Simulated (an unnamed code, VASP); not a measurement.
# Cross-check of BH11C6N2F4 between VASP and the unnamed code, part 2 of 2

Wanted: the spread between two codes on one cell, functional and k mesh. Of the first pair: The structure shown is the start of the unnamed-code relaxation below; VASP solves that cell, so the two are compared at the walk's first step.

VASP 6.6.1 and the unnamed code.

So far: The starting structure; the unnamed code: relaxation, PBE with D3(BJ).

## (3) VASP: single point, PBE with D3(BJ), start cell, pair 1

Level of this step: PBE with D3(BJ); plane waves and PAW (C, N, H, B, F) (VASP).

The same cell, functional and mesh now go to VASP, with its own data sets.

Lines of VASP's logs that name or quote its potential files are left out.

INCAR reads:

```
SYSTEM = BH11C6N2F4
PREC = Accurate
ENCUT = 520
EDIFF = 1E-06
NELM = 120
ISMEAR = 0
SIGMA = 0.01
LREAL = Auto
ALGO = Normal
GGA = PE
IVDW = 12
NBANDS = 328
LORBIT = 11
LWAVE = .FALSE.
LCHARG = .FALSE.
ISIF = 2
LASPH = .TRUE.
GGA_COMPAT = .FALSE.
EFERMI = MIDGAP
```

POSCAR reads:

```
BH11C6N2F4
1.0
   11.5837000000      0.0000000000      0.0000000000
    0.0000000000     11.5837000000      0.0000000000
    0.0000000000      0.0000000000     11.5837000000
C N H B F
36 12 66 6 24
Direct
    0.7944698153      0.7889016463      0.4445211806
    0.8600101867      0.6839438176      0.3999240312
    0.7046021565      0.5267833248      0.3696400977
    0.6646580972      0.4455484862      0.4468693077
    0.7045589924      0.3795160441      0.6447162824
    0.8151713183      0.5264380120      0.5298997730
    0.4893427834      0.2281568065      0.2450339701
    0.4128300975      0.3168417690      0.1937204865
    0.2339062648      0.2021892832      0.2353479458
    0.1283268731      0.2224159811      0.2939302641
    0.0501912170      0.3932076970      0.3925688683
    0.2425218195      0.3750528760      0.3141224307
    0.5508602605      0.1654307346      0.8098621339
    0.5634382797      0.0351269456      0.7853103931
    0.6873192503      0.8725191433      0.8802023533
    0.6808619008      0.8209380422      0.9913585469
    0.5680827369      0.8521888516      0.1715773026
    0.5623160130      0.9717275137      0.9935426504
    0.9488419072      0.7993128275      0.0928977788
    0.9895629203      0.9163220733      0.1334806668
    0.8406985678      0.0690711949      0.1073059558
    0.8014796654      0.1321425797      0.0126384489
    0.8781909062      0.1543634590      0.8063917401
    0.9612990668      0.0296882689      0.9691463004
    0.5415886116      0.7714115524      0.6359108057
    0.4399889500      0.7641081865      0.5552457332
    0.3869920664      0.9861874876      0.5468632648
    0.2846327167      0.0407641772      0.5529321374
    0.0807427679      0.9781589648      0.5285012561
    0.2470367844      0.8507385378      0.5567219455
[... 108 atom lines left out ...]
    0.2486165906      0.4407141069      0.6098914854
    0.4508231394      0.5096989736      0.6359280713
    0.8298039487      0.6870775314      0.7115084127
    0.9700700122      0.8102937749      0.8048464653
    0.9816811554      0.7572709929      0.6232119271
    0.0145031380      0.6264233362      0.7615615045
```

KPOINTS reads:

```
Automatic mesh
0
Gamma
1 1 1
0 0 0
```

Potentials, in the order of the species: C, N, H, B and F (PBE family, release 64).

Launch:

```bash
export OMP_NUM_THREADS=3
mpirun -np 1 vasp_gam
```

Numbers of over 12 decimals in the logs are rounded to 6 here.

Output:

```text
[banner, memory and clock lines left out]
running    1 mpi-ranks, on    1 nodes
[...]
Offloading initialized ...    1 GPUs detected
[...]
LDA part: xc-table for (Slater+PW92), standard interpolation
 POSCAR, INCAR and KPOINTS ok, starting setup
[...]
entering main loop
       N       E                     dE             d eps       ncg     rms          rms(c)
DAV:   1     0.367724177030E+04    0.36772E+04   -0.25366E+05   688   0.131E+03
DAV:   2    -0.507573981567E+03   -0.41848E+04   -0.40047E+04   808   0.324E+02
DAV:   3    -0.889659894157E+03   -0.38209E+03   -0.37894E+03   808   0.102E+02
DAV:   4    -0.897622668209E+03   -0.79628E+01   -0.79369E+01   800   0.164E+01
[...]
DAV:  17    -0.834035870915E+03    0.25461E-05   -0.85886E-06   808   0.865E-03    0.323E-03
DAV:  18    -0.834035869811E+03    0.11034E-05   -0.14152E-06   560   0.481E-03    0.163E-03
DAV:  19    -0.834035869343E+03    0.46880E-06   -0.10844E-06   544   0.356E-03
   1 F= -.84119106E+03 E0= -.84119106E+03  d E =0.000000E+00
```

OUTCAR, selected parts (step 3):

```text
  FREE ENERGIE OF THE ION-ELECTRON SYSTEM (eV)
  ---------------------------------------------------
  free  energy   TOTEN  =      -841.1910630272 eV

  energy  without entropy=     -841.1910630272  energy(sigma->0) =     -841.19106303
```

The run ends at a pressure of 1.76 GPa, with forces up to 4.9 eV/Å.

## (4) Side by side

Known differences besides the potentials themselves: fixed occupations in the unnamed code, narrow Gaussian smearing in VASP; the cutoff is 420 eV in the unnamed code and 520 eV in VASP (PREC = Accurate, projectors in real space). Total energies have different zeros and are not compared.

Forces on 10 of the 144 atoms, those with the largest forces and the largest differences (eV/Å; atoms numbered as in POSCAR):

```
atom        unnamed x, y, z           VASP x, y, z
  C3   1.440, -0.005, 3.708    1.415, 0.013, 3.634
 C11   -1.971, 3.473, 0.646   -1.985, 3.481, 0.664
 C15   -2.236, 1.684, 4.150   -2.184, 1.660, 4.083
 C21   -3.955, 1.200, 0.468   -3.996, 1.206, 0.534
 H52   0.388, 0.316, -3.915   0.391, 0.317, -3.915
H101  -2.379, -1.445, 3.194  -2.374, -1.441, 3.182
B120   1.559, 3.866, -1.291   1.541, 3.908, -1.254
F134  -0.035, -2.594, 2.610  -0.041, -2.706, 2.821
F141  -1.601, -0.579, 1.098  -1.808, -0.618, 1.057
F144   0.455, -2.352, 0.567   0.599, -2.516, 0.633
```

The forces differ by 49 meV/Å r.m.s., which is 4.2 % of the r.m.s. force of 1.151 eV/Å (both taken over all components).

## (5) the unnamed code: relaxation, PBE with D3(BJ)

This run makes the geometry at which the two programs are then compared.

The structure compared here is the end of the unnamed-code relaxation.

This is the run of step 2 again, met here at its other cell.

## (6) VASP: single point, PBE with D3(BJ), relaxed atoms in a fixed cell, pair 2

The same cell, functional and mesh now go to VASP, with its own data sets.

INCAR is that of step 3.

POSCAR reads:

```
BH11C6N2F4
1.0
   11.5837000000      0.0000000000      0.0000000000
    0.0000000000     11.5837000000      0.0000000000
    0.0000000000      0.0000000000     11.5837000000
C N H B F
36 12 66 6 24
Direct
    0.8133800000      0.7911800000      0.4029800000
    0.8762200000      0.6767100000      0.3898400000
    0.7345500000      0.5091500000      0.3842200000
    0.6862200000      0.4384800000      0.4654800000
    0.7038800000      0.4180300000      0.6818500000
    0.8073000000      0.5569300000      0.5549900000
    0.4838700000      0.2308000000      0.2603600000
    0.3956900000      0.3103900000      0.2043100000
    0.2145100000      0.1950600000      0.2517500000
    0.1182200000      0.2147600000      0.3172200000
    0.0428900000      0.3845600000      0.4323100000
    0.2262200000      0.3730900000      0.3215200000
    0.5526000000      0.1808800000      0.8321600000
    0.5716400000      0.0649100000      0.7743000000
    0.6695800000      0.8805100000      0.8418100000
    0.6538800000      0.8049600000      0.9311900000
    0.5213500000      0.7978400000      0.1053100000
    0.5300900000      0.9497500000      0.9530900000
    0.9188200000      0.7963500000      0.1066800000
    0.9794900000      0.9087600000      0.1367600000
    0.8681500000      0.0976800000      0.1089300000
    0.8418000000      0.1643700000      0.0149900000
    0.8919200000      0.1547500000      0.8017200000
    0.9452900000      0.0149500000      0.9542700000
    0.5237500000      0.7268200000      0.5586400000
    0.4204500000      0.7529500000      0.4820000000
    0.4268000000      0.9716500000      0.5003200000
    0.3491900000      0.0549700000      0.5318400000
    0.1419900000      0.0554500000      0.6001600000
    0.2609200000      0.8854000000      0.5415500000
[... 108 atom lines left out ...]
    0.2757800000      0.3519600000      0.5881300000
    0.4184600000      0.4567600000      0.6824600000
    0.9011100000      0.8742900000      0.6948200000
    0.0581000000      0.8189600000      0.8044000000
    0.0332600000      0.7436200000      0.6209800000
    0.9108500000      0.6888500000      0.7688400000
```

KPOINTS is that of step 3.

Output:

```text
[... set-up lines as in an earlier step ...]
 entering main loop
       N       E                     dE             d eps       ncg     rms          rms(c)
DAV:   1     0.367278750936E+04    0.36728E+04   -0.25312E+05   672   0.131E+03
DAV:   2    -0.527990240471E+03   -0.42008E+04   -0.40334E+04   808   0.324E+02
DAV:   3    -0.897647079310E+03   -0.36966E+03   -0.36670E+03   800   0.101E+02
DAV:   4    -0.905380231650E+03   -0.77332E+01   -0.77057E+01   808   0.162E+01
[...]
DAV:  17    -0.844212458010E+03    0.32866E-05   -0.66707E-06   776   0.900E-03    0.338E-03
DAV:  18    -0.844212456530E+03    0.14809E-05   -0.24838E-06   688   0.539E-03    0.186E-03
DAV:  19    -0.844212455975E+03    0.55475E-06   -0.96061E-07   560   0.357E-03
   1 F= -.85132748E+03 E0= -.85132748E+03  d E =0.000000E+00
```

From OUTCAR (step 6):

```text
  FREE ENERGIE OF THE ION-ELECTRON SYSTEM (eV)
  ---------------------------------------------------
  free  energy   TOTEN  =      -851.3274764097 eV

  energy  without entropy=     -851.3274764097  energy(sigma->0) =     -851.32747641
```

The run ends at a pressure of -0.19 GPa, with forces up to 0.20 eV/Å.

## (7) Side by side

Compared:

```csv
quantity,unnamed code,VASP,difference
gap on the k mesh (eV),4.538,4.537,+0.001
```

Forces on 8 of the 144 atoms, those with the largest forces and the largest differences (eV/Å; atoms numbered as in POSCAR):

```csv
atom,"unnamed code x, y, z","VASP x, y, z"
F121,"-0.002, 0.003, -0.003","-0.132, 0.113, -0.033"
F122,"-0.003, -0.008, 0.006","-0.065, -0.161, 0.089"
F124,"0.002, 0.001, -0.006","0.090, -0.041, -0.165"
F128,"-0.006, -0.002, 0.004","0.039, 0.171, 0.016"
F133,"0.005, -0.012, 0.019","-0.061, 0.080, -0.127"
F139,"-0.017, 0.001, 0.004","-0.183, -0.063, 0.015"
F140,"0.002, -0.001, 0.005","0.043, 0.090, 0.152"
F142,"0.007, -0.002, -0.003","0.124, 0.048, 0.117"
```

The forces differ by 46 meV/Å r.m.s., where the r.m.s. force is 0.007 eV/Å in the unnamed code and 0.044 eV/Å in VASP: the atoms lie near their places of rest in the unnamed code, so a percentage would say little (all taken over all components). A gap on the mesh is an upper bound, since the band edges may lie between its points.

## (8) Summary of results

* r.m.s. force difference (single point, PBE with D3(BJ), start cell, pair 1): 4.2 % of the r.m.s. force
* r.m.s. force difference (single point, PBE with D3(BJ), relaxed atoms in a fixed cell, pair 2): 46 meV/Å

**Reading.** The r.m.s. force difference is 46 meV/Å (single point, PBE with D3(BJ), relaxed atoms in a fixed cell, pair 2), beyond the 12 meV/Å picked in this series as the mark of a large difference. What causes the difference of the single point, PBE with D3(BJ), start cell, pair 1 pair stays open here. What causes the difference of the single point, PBE with D3(BJ), relaxed atoms in a fixed cell, pair 2 pair stays open here. How closely two codes agree says nothing of how well the functional describes the real material.

[Lines on the potential files, build, host, timing and source positions are cut from VASP's logs without a mark.]

[Logs are printed without paths, hosts, clocks, repeated set-up lines and the standing remarks that a program may print on its own settings, such as how far it seeks lower states.]

[Hosts, paths, dates, database ids (printed as entryN), source tags and the programs' standing remarks are cut or masked in the printed files.]

[VASP runs that did not converge can be left out without a line of their own.]
